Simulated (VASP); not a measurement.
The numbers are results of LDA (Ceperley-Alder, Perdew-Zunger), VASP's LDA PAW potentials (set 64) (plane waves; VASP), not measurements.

The input files of a VASP run:

### KPOINTS
```
Automatic mesh
0
Gamma
6 6 6
0 0 0
```

### POSCAR
```
GeP3
1
    3.5232788335     2.0341657793     2.9748738968
   -3.5232788335     2.0341657793     2.9748738968
    0.0000000000    -4.0683315586     2.9748738968
Ge P
2 6
Direct
  0.7398804438   0.7398804438   0.7398804438
  0.2601195562   0.2601195562   0.2601195562
  0.2229674665   0.2229674665   0.7484372545
  0.7770325335   0.7770325335   0.2515627455
  0.7484372545   0.2229674665   0.2229674665
  0.2515627455   0.7770325335   0.7770325335
  0.2229674665   0.7484372545   0.2229674665
  0.7770325335   0.2515627455   0.7770325335
```

INCAR:
```
SYSTEM = GeP3
PREC = Accurate
ENCUT = 400
EDIFF = 1E-6
NELM = 100
ALGO = Normal
LREAL = .FALSE.
LASPH = .TRUE.
ISMEAR = 1
SIGMA = 0.1
LMAXMIX = 4
LWAVE = .FALSE.
LCHARG = .FALSE.
IBRION = 2
ISIF = 3
NSW = 60
EDIFFG = -0.02
```

POTCAR, in this order: Ge_d P (LDA.64 set). Program: vasp_std.

Task: What will the output report for the number of irreducible k-points (NKPTS), number of bands (NBANDS), largest plane-wave count, number of space-group operations, FFT grid (NGX, NGY, NGZ)?

Result: 
```yaml
number of irreducible k-points (NKPTS): 32
number of bands (NBANDS): 34
largest_plane_wave_count: 2361
number_of_space_group_operations: 12
FFT grid (NGX, NGY, NGZ): 36 × 36 × 36
```

The structure comes from a computed database's GeP3 entry (R-3m); how it stands against other phases isn't given here. This run relaxes it. Symmetry was kept, so distortions that lower it aren't found. The start is the result of an earlier pass.
